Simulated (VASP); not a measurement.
# LuSe (I4/mmm) in VASP: further runs, part 2 of 2

VASP 6.6.1. The steps go on from the part before.

### Step 4. Single point, PBEsol (23.10 Å³/atom)

The input, INCAR:

```
SYSTEM = LuSe
PREC = Accurate
ENCUT = 520
EDIFF = 1E-6
ISMEAR = 0
SIGMA = 0.15
LREAL = .FALSE.
LASPH = .TRUE.
NELM = 100
ALGO = Normal
ISIF = 2
LWAVE = .FALSE.
LCHARG = .TRUE.
GGA = PS
LELF = .TRUE.
LVHAR = .TRUE.
NBANDS = 22
```

The input, KPOINTS:

```
regular mesh
0
G
  16 16 16
  0 0 0
```

The input, POSCAR:

```
LuSe
1.0
    0.0000000000      2.9056009961      2.7359138979
    2.9056009961      0.0000000000      2.7359138979
    2.9056009961      2.9056009961      0.0000000000
Lu Se
1 1
Direct
    0.5000000000      0.5000000000      0.5000000000
    0.0000000000      0.0000000000      0.0000000000
```

Potentials or basis: VASP PAW PBE potentials, release 64 (Lu, Se).

On the command line:

```sh
$ cat potpaw_PBE.64/Lu/POTCAR potpaw_PBE.64/Se/POTCAR > POTCAR
$ mpirun -np 1 vasp_std > vasp.out
```

OUTCAR:

```text
SYSTEM = LuSe
   PREC = Accurate
   ENCUT = 520
   EDIFF = 1E-6
   ISMEAR = 0
   LREAL = .FALSE.
   LASPH = .TRUE.
   NELM = 100
   ISIF = 2
   GGA = PS

 ion  position               nearest neighbor table
   1  0.500  0.500  0.500-   2 2.74   2 2.74   2 2.91   2 2.91   2 2.91   2 2.91
   2  0.000  0.000  0.000-   1 2.74   1 2.74   1 2.91   1 2.91   1 2.91   1 2.91

  LATTYP: Found a body centered tetragonal cell.
 ALAT       =     4.1091403355
 C/A-ratio  =     1.3316234903

  Lattice vectors:

 A1 = (   0.0000000000,  -2.9056009961,  -2.7359138979)
 A2 = (   0.0000000000,   2.9056009961,  -2.7359138979)
[... 191 lines left out ...]
      6      -1.0150      2.00000
[... 589 lines left out ...]
     21       6.5095      0.00000
     22      12.1682      0.00000

 [... further k-points ...]
[... 5 lines left out ...]
  --------------------------------------------------------------------------------------
  -------------------------------------------------------------------------------------
  Total       -2.3156158     -2.3156158      0.5382210      0.0000000      0.0000000     -0.0000000
  in kB      -80.3105693    -80.3105693     18.6666683      0.0000000      0.0000000     -0.0000000
  external PRESSURE =     -47.3181568 kB  Pullay stress =       0.0000000 kB

 VOLUME and BASIS-vectors are now :
 -----------------------------------------------------------------------------
  energy-cutoff  :      520.00
  volume of cell :       46.20
      direct lattice vectors                 reciprocal lattice vectors
     0.000000000  2.905600996  2.735913898    -0.172081439  0.172081439  0.182754289
     2.905600996  0.000000000  2.735913898     0.172081439 -0.172081439  0.182754289
     2.905600996  2.905600996  0.000000000     0.172081439  0.172081439 -0.182754289

 POSITION                                       TOTAL-FORCE (eV/Angst)
 -----------------------------------------------------------------------------------
      2.90560      2.90560      2.73591        -0.000000      0.000000     -0.000000
      0.00000      0.00000      0.00000         0.000000     -0.000000      0.000000
 -----------------------------------------------------------------------------------
    total drift:                                0.000000     -0.000000      0.000000

  FREE ENERGIE OF THE ION-ELECTRON SYSTEM (eV)
  ---------------------------------------------------
  free  energy   TOTEN  =       -11.9220250529 eV

  energy  without entropy=      -11.9108911176  energy(sigma->0) =      -11.91645809
```

OSZICAR:

```text
N       E                     dE             d eps       ncg     rms          rms(c)
DAV:   1     0.144169261777E+03    0.14417E+03   -0.12468E+04 20460   0.431E+03
DAV:   2     0.238295892227E+01   -0.14179E+03   -0.13421E+03 17352   0.496E+02
DAV:   3    -0.115509003144E+02   -0.13934E+02   -0.13704E+02 22172   0.890E+01
DAV:   4    -0.121119634049E+02   -0.56106E+00   -0.55267E+00 21866   0.152E+01
DAV:   5    -0.121293404750E+02   -0.17377E-01   -0.17368E-01 20202   0.246E+00    0.628E+00
DAV:   6    -0.119528620581E+02    0.17648E+00   -0.33975E-01 24474   0.286E+01    0.346E+00
DAV:   7    -0.119253528782E+02    0.27509E-01   -0.20395E-01 24250   0.509E+00    0.836E-01
DAV:   8    -0.119219841628E+02    0.33687E-02   -0.21599E-02 24562   0.309E+00    0.130E-01
DAV:   9    -0.119219635002E+02    0.20663E-04   -0.20175E-03 24592   0.900E-01    0.719E-02
DAV:  10    -0.119220249301E+02   -0.61430E-04   -0.29859E-04 24076   0.234E-01    0.203E-02
DAV:  11    -0.119220250033E+02   -0.73131E-07   -0.25610E-05 25194   0.652E-02    0.589E-03
DAV:  12    -0.119220250529E+02   -0.49621E-07   -0.37756E-06 22036   0.205E-02
   1 F= -.11922025E+02 E0= -.11916458E+02  d E =-.111339E-01
```

Wall time 8.4 min (1 thread of AMD EPYC 7R13, shared host); peak memory 0.46 GiB.

What came out:

```
Free energy            : -11.9220 eV
Pressure               : -4.7 GPa
Band gap on the k mesh : zero (an odd number of electrons rules out a gap without spin polarisation)
```

Stress tensor (GPa, compression positive):
```
-8.03  0.00  0.00
 0.00 -8.03  0.00
 0.00  0.00  1.87
```

Levels at points of the mesh, in eV from the Fermi level:
| k point | band 13 | band 14 | band 15 | band 16 | band 17 | band 18 | band 19 | band 20 |
| --- | --- | --- | --- | --- | --- | --- | --- | --- |
| (0.00, 0.00, 0.00) | -3.02 | -3.02 | -2.91 | -0.44 | -0.33 | -0.33 | 0.20 | 0.51 |
| (0.50, 0.00, 0.00) | -6.17 | -5.02 | -5.01 | 1.42 | 2.34 | 2.52 | 2.67 | 4.93 |
| (0.50, 0.50, 0.00) | -5.75 | -4.24 | -4.24 | -2.21 | 0.73 | 2.00 | 3.44 | 3.44 |
| (0.50, 0.00, 0.50) | -6.05 | -3.98 | -3.92 | -2.18 | 0.79 | 1.86 | 3.33 | 3.67 |

Caveat: the stress differs along the axes, from -8 to 2 GPa; the PAW data sets were made with another functional, which shifts forces and pressure a little; spin-orbit coupling is left out, which moves the levels of the heavy elements.

### Step 5. Summary

| cell | gap on the mesh (eV) | pressure (GPa) |
| --- | --- | --- |
| a = 3.980, b = 3.980, c = 4.137 Å, angles 58.7, 58.7, 62.6°, 2 atoms | none | -4.0 |
| a = 4.088, b = 4.088, c = 3.921 Å, angles 61.3, 61.3, 57.3°, 2 atoms | none | -4.1 |
| a = 3.991, b = 3.991, c = 4.109 Å, angles 59.0, 59.0, 62.0°, 2 atoms | none | -4.7 |

Alike in all rows: task single point; level PBEsol; potentials or basis VASP PAW PBE potentials, release 64 (Lu, Se); no spin polarisation; k mesh 16 × 16 × 16; cutoff (eV) 520; smearing gaussian 0.15 eV.

Caveats: the PAW data sets were made with another functional, which shifts forces and pressure a little; spin-orbit coupling is left out, which moves the levels of the heavy elements; the stress differs along the axes, from -9 to 5 GPa (at least some runs); the stress differs along the axes, from -10 to -1 GPa (at least some runs); the stress differs along the axes, from -8 to 2 GPa (at least some runs).

Absolute energies hang on the potentials; compare differences alone.
